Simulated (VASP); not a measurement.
# MgSnS2BrCl in VASP: single point with PBE+D3(BJ)

Aim: the single point of MgSnS2BrCl with PBE+D3(BJ).

Everything below comes from runs of VASP 6.6.1. Logs are shortened: lines on timing, memory, paths and dates and some standing lists are left out, and cuts for length are marked.

## (1) The cell of the first run

The cell holds a slab with vacuum, 6 atoms: a = 3.689 Å, b = 3.689 Å, c = 45.373 Å, α = 90.00°, β = 90.00°, γ = 120.00°.

## (2) Single point, PBE+D3(BJ)

The input, INCAR:

```
SYSTEM = MgSnS2BrCl
PREC = Accurate
ENCUT = 520
EDIFF = 1E-6
ISMEAR = -1
SIGMA = 0.05
LREAL = .False.
LASPH = .True.
NELM = 80
ALGO = Normal
ISIF = 2
LWAVE = .False.
LCHARG = .False.
LDIPOL = .True.
IDIPOL = 3
DIPOL = 0.5 0.5 0.503
GGA = PE
IVDW = 12
NBANDS = 30
```

The input, KPOINTS:

```
Automatic mesh
0
Gamma
  12 12 1
  0 0 0
```

The input, POSCAR:

```
MgSnS2BrCl
1.0
    3.6892768305      0.0000000000      0.0000000000
   -1.8446384152      3.1950074568      0.0000000000
    0.0000000000      0.0000000000     45.3732452458
Br Mg Cl S Sn
1 1 1 2 1
Direct
    0.6666666667      0.3333333333      0.4046297141
    0.0000000000      0.0000000000      0.4391880093
    0.3333333333      0.6666666667      0.4688631131
    0.0000000000      0.0000000000      0.5368251756
    0.6666666667      0.3333333333      0.6017657165
    0.3333333333      0.6666666667      0.5692680434
```

Potentials or basis: VASP PAW PBE potentials, release 64 (Br, Mg, Cl, S, Sn_d).

On the command line:

```bash
$ cat potpaw_PBE.64/Br/POTCAR potpaw_PBE.64/Mg/POTCAR potpaw_PBE.64/Cl/POTCAR potpaw_PBE.64/S/POTCAR potpaw_PBE.64/Sn_d/POTCAR > POTCAR
$ mpirun -np 1 vasp_std > vasp.out
```

OUTCAR:

```text
SYSTEM = MgSnS2BrCl
   PREC = Accurate
   ENCUT = 520
   EDIFF = 1E-6
   ISMEAR = -1
   LREAL = .False.
   LASPH = .True.
   NELM = 80
   ISIF = 2
   GGA = PE
   IVDW = 12
 IVDW          = 12

 ion  position               nearest neighbor table
   1  0.667  0.333  0.405-   2 2.64   2 2.64   2 2.64
   2  0.000  0.000  0.439-   3 2.52   3 2.52   3 2.52   1 2.64   1 2.64   1 2.64
   3  0.333  0.667  0.469-   2 2.52   2 2.52   2 2.52
   4  0.000  0.000  0.537-   6 2.59   6 2.59   6 2.59
   5  0.667  0.333  0.602-   6 2.59   6 2.59   6 2.59
   6  0.333  0.667  0.569-   4 2.59   4 2.59   4 2.59   5 2.59   5 2.59   5 2.59

  LATTYP: Found a hexagonal cell.
 ALAT       =     3.6892768305
 C/A-ratio  =    12.2986827312

  Lattice vectors:

 A1 = (   3.6892768305,   0.0000000000,   0.0000000000)
 A2 = (  -1.8446384152,   3.1950074568,   0.0000000000)
 A3 = (   0.0000000000,   0.0000000000,  45.3732452458)

Analysis of symmetry for initial positions (statically):
=====================================================================
 Subroutine PRICEL returns:
 Original cell was already a primitive cell.

 Routine SETGRP: Setting up the symmetry group for a
 hexagonal supercell.

 Subroutine GETGRP returns: Found  6 space group operations
 (whereof  6 operations were pure point group operations)
 out of a pool of 24 trial point group operations.

The static configuration has the point symmetry C_3v.

Analysis of symmetry for dynamics (positions and initial velocities):
=====================================================================
 Subroutine PRICEL returns:
 Original cell was already a primitive cell.

 Routine SETGRP: Setting up the symmetry group for a
 hexagonal supercell.

 Subroutine GETGRP returns: Found  6 space group operations
 (whereof  6 operations were pure point group operations)
 out of a pool of 24 trial point group operations.

The dynamic configuration has the point symmetry C_3v.

 Subroutine INISYM returns: Found  6 space group operations
 (whereof  6 operations are pure point group operations),
 and found     1 'primitive' translations

----------------------------------------------------------------------------------------

                                     Primitive cell

  volume of cell :     534.8266

  direct lattice vectors                    reciprocal lattice vectors
     3.689276830  0.000000000  0.000000000     0.271055832  0.156494157  0.000000000
    -1.844638415  3.195007457  0.000000000     0.000000000  0.312988315  0.000000000
     0.000000000  0.000000000 45.373245246     0.000000000  0.000000000  0.022039420

  length of vectors
     3.689276830  3.689276830 45.373245246     0.312988315  0.312988315  0.022039420

  position of ions in fractional coordinates (direct lattice)
     0.666666667  0.333333333  0.404629714
     0.000000000  0.000000000  0.439188009
     0.333333333  0.666666667  0.468863113
     0.000000000  0.000000000  0.536825176
     0.666666667  0.333333333  0.601765716
     0.333333333  0.666666667  0.569268043

  ion indices of the primitive-cell ions
   primitive index   ion index
                 1           1
                 2           2
                 3           3
                 4           4
                 5           5
                 6           6

----------------------------------------------------------------------------------------

 KPOINTS: Automatic mesh

Automatic generation of k-mesh.
 Grid dimensions read from file:
 generate k-points for:   12   12    1

 Generating k-lattice:

  Cartesian coordinates                     Fractional coordinates (reciprocal lattice)
     0.022587986  0.013041180  0.000000000     0.083333333  0.000000000  0.000000000
     0.000000000  0.026082360  0.000000000     0.000000000  0.083333333  0.000000000
     0.000000000  0.000000000  0.022039420     0.000000000  0.000000000  1.000000000

  Length of vectors
     0.026082360  0.026082360  0.022039420

  Shift w.r.t. Gamma in fractional coordinates (k-lattice)
     0.000000000  0.000000000  0.000000000

 Subroutine IBZKPT returns following result:
 ===========================================

 Found     19 irreducible k-points:

 Following reciprocal coordinates:
            Coordinates               Weight
  0.000000  0.000000  0.000000      1.000000
  0.083333 -0.000000  0.000000      6.000000
  0.166667 -0.000000  0.000000      6.000000
  0.250000 -0.000000  0.000000      6.000000
  0.333333 -0.000000  0.000000      6.000000
  0.416667 -0.000000  0.000000      6.000000
[... 11 lines left out ...]
  0.333333  0.250000  0.000000     12.000000
  0.333333  0.333333  0.000000      2.000000
   k-points           NKPTS =     19   k-points in BZ     NKDIM =     19   number of bands    NBANDS=     30
   number of dos      NEDOS =    301   number of ions     NIONS =      6
   total plane-waves  NPLWV = 274400
   dimension x,y,z NGX =    28 NGY =   28 NGZ =  350
   dimension x,y,z NGXF=    56 NGYF=   56 NGZF=  700
   ions per type =               1   1   1   2   1
   NGX,Y,Z   is equivalent  to a cutoff of  12.62, 12.62, 12.82 a.u.
   NGXF,Y,Z  is equivalent  to a cutoff of  25.23, 25.23, 25.65 a.u.
 SYSTEM =  MgSnS2BrCl
   PREC   = accura    normal or accurate (medium, high low for compatibility)
   ISTART =      0    job   : 0-new  1-cont  2-samecut
   ICHARG =      2    charge: 1-file 2-atom 10-const
   ISPIN  =      1    spin polarized calculation?
   LNONCOLLINEAR =      F non collinear calculations
   LSORBIT =      F    spin-orbit coupling
   LASPH  =      T    aspherical Exc in radial PAW
   ENCUT  =  520.0 eV  38.22 Ry    6.18 a.u.   6.86  6.86 84.36*2*pi/ulx,y,z
   NELM   =     80;   NELMIN=  2; NELMDL= -5     # of ELM steps
   EDIFF  = 0.1E-05   stopping-criterion for ELM
   LREAL  =      F    real-space projection
[... 7 lines left out ...]
   TEBEG  =    0.0;   TEEND  =   0.0 temperature during run
   PSTRESS=    0.0 pullay stress
   NELECT =      42.0000    total number of electrons
   NUPDOWN=      -1.0000    fix difference up-down
   EMIN   =  10.00;   EMAX   =-10.00  energy-range for DOS
   EFERMI =   0.00;   METHOD = LEGACY
   ISMEAR =    -1;   SIGMA  =   0.05  broadening in eV -4-tet -1-fermi 0-gaus
   EFERMI_NEDOS =   21; number of points for ismear=-14 and -15
   IALGO  =     38    algorithm
   IMIX   =      4    mixing-type and parameters
     AMIX     =   0.40;   BMIX     =  1.00
     AMIX_MAG =   1.60;   BMIX_MAG =  1.00
  volume/ion in A,a.u.               =      89.14       601.53
  Fermi-wavevector in a.u.,A,eV,Ry     =   0.701057  1.324806  6.687012  0.491482
  Thomas-Fermi vector in A             =   1.785380
   LORBIT       =      0    0 simple, 1 ext, 2 COOP (PROOUT), +10 PAW based schemes
   GGA     = PE    functional components
   LHFCALC =     F    Hartree Fock is set to
   AEXX    =    0.0000 exact exchange contribution
   IVDW    =    12    specifies the selected vdW correction
   LEPSILON=     F    determine dielectric tensor
   LRPA    =     F    only Hartree local field effects (RPA)
 non-spin polarized calculation
  energy-cutoff  :      520.00
  volume of cell :      534.83
 maximum number of plane-waves:     14466
 NGX is ok and might be reduce to    28
   NGX = 13   NGY = 13   NGZ =169

 dipolmoment           0.000000      0.000000     -0.000062 electrons x Angstroem

 number of electron      42.0000002 magnetization

 dipolmoment           0.000000      0.000000      0.000275 electrons x Angstroem

 Free energy of the ion-electron system (eV)
  ---------------------------------------------------
  ext. energy  EPLUGINS =         0.00000000
  ---------------------------------------------------
  free energy    TOTEN  =       -23.16887228 eV

  energy without entropy =      -23.16887226  energy(sigma->0) =      -23.16887227

 E-fermi :  -3.4828     XC(G=0):  -2.6163

 val. band max:       -4.3139016539   @ k =   0.1667  -0.0000   0.0000
 cond. band min:      -2.7179478458   @ k =   0.5000  -0.0000   0.0000
 fundamental gap:      1.5959538081
 Fermi energy:        -3.4827699351

 k-point     1 :       0.0000    0.0000    0.0000
  band No.  band energies     occupation
      1     -25.0432      2.00000
      2     -25.0432      2.00000
      3     -25.0072      2.00000
      4     -24.9824      2.00000
      5     -24.9824      2.00000
      6     -19.0386      2.00000
[... 22 lines left out ...]
     29       2.3238      0.00000
     30       2.5080      0.00000

 k-point     2 :       0.0833   -0.0000    0.0000
  band No.  band energies     occupation
      1     -25.0471      2.00000
      2     -25.0395      2.00000
      3     -25.0044      2.00000
      4     -24.9849      2.00000
      5     -24.9821      2.00000
      6     -19.0074      2.00000
[... 22 lines left out ...]
     29       2.4341      0.00000
     30       2.6097      0.00000

 k-point     3 :       0.1667   -0.0000    0.0000
  band No.  band energies     occupation
      1     -25.0588      2.00000
      2     -25.0303      2.00000
      3     -24.9980      2.00000
      4     -24.9891      2.00000
      5     -24.9803      2.00000
      6     -18.9206      2.00000
[... 22 lines left out ...]
     29       2.7500      0.00000
     30       2.9108      0.00000

 k-point     4 :       0.2500   -0.0000    0.0000
  band No.  band energies     occupation
      1     -25.0764      2.00000
      2     -25.0211      2.00000
      3     -25.0020      2.00000
      4     -24.9805      2.00000
      5     -24.9743      2.00000
      6     -18.7975      2.00000
[... 451 lines left out ...]
     29       3.7622      0.00000
     30       3.9988      0.00000

 k-point    18 :       0.3333    0.2500    0.0000
  band No.  band energies     occupation
      1     -25.0816      2.00000
      2     -25.0460      2.00000
      3     -24.9931      2.00000
      4     -24.9721      2.00000
      5     -24.9579      2.00000
      6     -18.4905      2.00000
[... 22 lines left out ...]
     29       3.7625      0.00000
     30       4.4417      0.00000

 k-point    19 :       0.3333    0.3333    0.0000
  band No.  band energies     occupation
      1     -25.0645      2.00000
      2     -25.0641      2.00000
      3     -24.9804      2.00000
      4     -24.9804      2.00000
      5     -24.9613      2.00000
      6     -18.4733      2.00000
[... 22 lines left out ...]
     29       4.3936      0.00000
     30       4.7077      0.00000

------------------------ aborting loop because EDIFF is reached ----------------------------------------

 vacuum level on the upper side and lower side of the slab       (xc-potential included)        -0.122        -0.125

 Edisp (eV)   -1.44625

 E8    (eV) :    -0.6018

  FORCE on cell =-STRESS in cart. coord.  units (eV):
  Direction    XX          YY          ZZ          XY          YZ          ZX
  --------------------------------------------------------------------------------------
  -------------------------------------------------------------------------------------
  Total      -0.16508    -0.16508    -0.11510    -0.00000     0.00000    -0.00000
  in kB      -0.49453    -0.49453    -0.34480    -0.00000     0.00000    -0.00000
  external pressure =       -0.44 kB  Pullay stress =        0.00 kB

 VOLUME and BASIS-vectors are now :
 -----------------------------------------------------------------------------
  energy-cutoff  :      520.00
  volume of cell :      534.83
      direct lattice vectors                 reciprocal lattice vectors
     3.689276830  0.000000000  0.000000000     0.271055832  0.156494157  0.000000000
    -1.844638415  3.195007457  0.000000000     0.000000000  0.312988315  0.000000000
     0.000000000  0.000000000 45.373245246     0.000000000  0.000000000  0.022039420

 POSITION                                       TOTAL-FORCE (eV/Angst)
 -----------------------------------------------------------------------------------
      1.84464      1.06500     18.35936         0.000000     -0.000000      0.021786
      0.00000      0.00000     19.92739        -0.000000     -0.000000     -0.007251
     -0.00000      2.13000     21.27384        -0.000000     -0.000000     -0.013371
      0.00000      0.00000     24.35750        -0.000000     -0.000000      0.006012
      1.84464      1.06500     27.30406        -0.000000     -0.000000     -0.005061
     -0.00000      2.13000     25.82954        -0.000000      0.000000     -0.002116
 -----------------------------------------------------------------------------------
    total drift:                               -0.000001      0.000000      0.000019

  FREE ENERGIE OF THE ION-ELECTRON SYSTEM (eV)
  ---------------------------------------------------
  free  energy   TOTEN  =       -24.6151258926 eV

  energy  without entropy=      -24.6151258733  energy(sigma->0) =      -24.61512588

 vacuum level on the upper side and lower side of the slab         2.392         2.389
```

Run time: 6.6 min. Hardware: 1 thread of Intel Xeon Platinum 8559C (Emerald Rapids), shared host; peak memory 0.86 GiB.

What came out:

* Free energy: -24.6151 eV
* Largest force: 0.022 eV/Å
* Band gap on the k mesh: 1.60 eV (least direct gap 1.83 eV)
* Dispersion energy per atom: -0.241 eV

Forces on the atoms (eV/Å):
```
Br   0.000  0.000  0.022
Mg   0.000  0.000 -0.007
Cl   0.000  0.000 -0.013
S    0.000  0.000  0.006
S    0.000  0.000 -0.005
Sn   0.000  0.000 -0.002
```

Caveat: spin-orbit coupling is left out, which moves the levels of the heavy elements.
